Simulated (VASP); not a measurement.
All values below come from PBEsol GGA, VASP's PBE PAW potentials (set 64) (plane waves; VASP).

A VASP calculation is set up with these files.

File KPOINTS:
```
K-points
0
gamma
1 1 1
0 0 0
```

POSCAR:
```
Na atom
26.0
  0.4615384615   0.0000000000   0.0000000000
  0.0000000000   0.4807692308   0.0000000000
  0.0000000000   0.0000000000   0.5000000000
Na
1
Cartesian
  0.0000000000   0.0000000000   0.0000000000
```

**INCAR**
```
ALGO = All
ISYM = 0
NELM = 200   ! most electronic steps
SYSTEM = Na atom
ENCUT = 520
EDIFF = 1E-6   ! SCF stop (eV)
PREC = Normal
LASPH = .True.
LWAVE = .False.
LORBIT = 10
NUPDOWN = 1
ISMEAR = 0   ! Gaussian
ISPIN = 2
SIGMA = 0.01   ! width (eV)
GGA = PS   ! PBEsol
LREAL = .False.
LCHARG = .False.
MAGMOM = 1
```

POTCAR, in this order: Na_pv (PBE.64 set). Program: vasp_gam. Read from the step before: WAVECAR.

Output

File OSZICAR:
```
       N       E                     dE             d eps       ncg     rms           ort
SDA:   1    -0.246952001840E+00   -0.24695E+00    0.00000E+00     8   0.110E-01   0.000E+00
CGA:   2    -0.248197073280E+00   -0.12451E-02   -0.12431E-02     8   0.335E-02  -0.126E-04
CGA:   3    -0.248961927692E+00   -0.76485E-03   -0.76453E-03     8   0.688E-03   0.817E-05
CGA:   4    -0.249102958834E+00   -0.14103E-03   -0.14103E-03     8   0.140E-03  -0.177E-06
CGA:   5    -0.249135580010E+00   -0.32621E-04   -0.32525E-04     8   0.307E-04   0.258E-05
CGA:   6    -0.249142231009E+00   -0.66510E-05   -0.66426E-05     8   0.639E-05   0.583E-06
CGA:   7    -0.249143926187E+00   -0.16952E-05   -0.17367E-05     8   0.292E-05  -0.637E-06
CGA:   8    -0.249144497316E+00   -0.57113E-06   -0.56787E-06     8   0.856E-06   0.368E-06
   1 F= -.24914450E+00 E0= -.24914450E+00  d E =-.211272E-26  mag=     1.0000
```

**OUTCAR**
```
------------------------ aborting loop because EDIFF is reached ----------------------------------------
  FORCE on cell =-STRESS in cart. coord.  units (eV):
  Direction    XX          YY          ZZ          XY          YZ          ZX
  --------------------------------------------------------------------------------------
  Total       -0.0199019     -0.0087827     -0.0050801      0.0000000      0.0000000      0.0000000
  in kB       -0.0163520     -0.0072161     -0.0041740      0.0000000      0.0000000      0.0000000
  external PRESSURE =      -0.0092474 kB  Pullay stress =       0.0000000 kB
  volume of cell :     1950.00
      direct lattice vectors                 reciprocal lattice vectors
    12.000000000  0.000000000  0.000000000     0.083333333  0.000000000  0.000000000
     0.000000000 12.500000000  0.000000000     0.000000000  0.080000000  0.000000000
     0.000000000  0.000000000 13.000000000     0.000000000  0.000000000  0.076923077
 POSITION                                       TOTAL-FORCE (eV/Angst)
 -----------------------------------------------------------------------------------
      0.00000      0.00000      0.00000         0.000000     -0.000000      0.000000
 -----------------------------------------------------------------------------------
    total drift:                                0.000000     -0.000000      0.000000
  FREE ENERGIE OF THE ION-ELECTRON SYSTEM (eV)
  ---------------------------------------------------
  free  energy   TOTEN  =        -0.2491444973 eV

  energy  without entropy=       -0.2491444973  energy(sigma->0) =       -0.24914450

 total charge

# of ion       s       p       d       tot
------------------------------------------
    1        0.111   5.943   0.000   6.054

 magnetization (x)

# of ion       s       p       d       tot
------------------------------------------
    1        0.111  -0.001   0.000   0.110
```
(Selected blocks of OUTCAR.)

The atom is in its ground state, a doublet with one unpaired 3s electron.

The cell is a free atom in a box.
